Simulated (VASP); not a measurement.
This cell is already compressed: its calculated pressure is about 10 GPa.

```xyz
3
Lattice="0.0000 3.0303 3.0303 3.0303 0.0000 3.0303 3.0303 3.0303 0.0000" Properties=species:S:1:pos:R:3 pbc="T T T"
Na     1.5152     1.5152     1.5152
Na     4.5455     4.5455     4.5455
S      0.0000     0.0000     0.0000
```

These are PBEsol GGA, VASP's PBE PAW potentials (set 64) (plane waves; VASP) values and carry that method's errors. Numerical set-up: 500 eV cut-off, 6×6×6 Γ-centred mesh, Gaussian smearing of 0.050 eV, potentials Na_pv S.

Energy and stress use the plane-wave basis of the starting cell.

### Question
The ions, cell shape and volume at an external pressure of 20.0 GPa are relaxed. Predict the relaxed structure.

### Answer

```xyz
3
Lattice="0.0000 2.9145 2.9145 2.9145 0.0000 2.9145 2.9145 2.9145 0.0000" Properties=species:S:1:pos:R:3 pbc="T T T"
Na     1.4572     1.4572     1.4572
Na     4.3717     4.3717     4.3717
S      0.0000     0.0000     0.0000
```
Space group Fm-3m (225), at a tolerance of 0.03 Å.

### Question
How do energy and volume change from the first to the last step?

### Answer
The energy (σ→0) changes by +185.7 meV/atom and the volume by -11.0 %, in 3 ionic steps.

The compound is Na2S in the antifluorite structure. This run relaxes it under an external pressure of 20 GPa. Symmetry was kept, so distortions that lower it aren't found, nor are transitions to other phases: at this pressure real Na2S has left the antifluorite structure for denser ones.
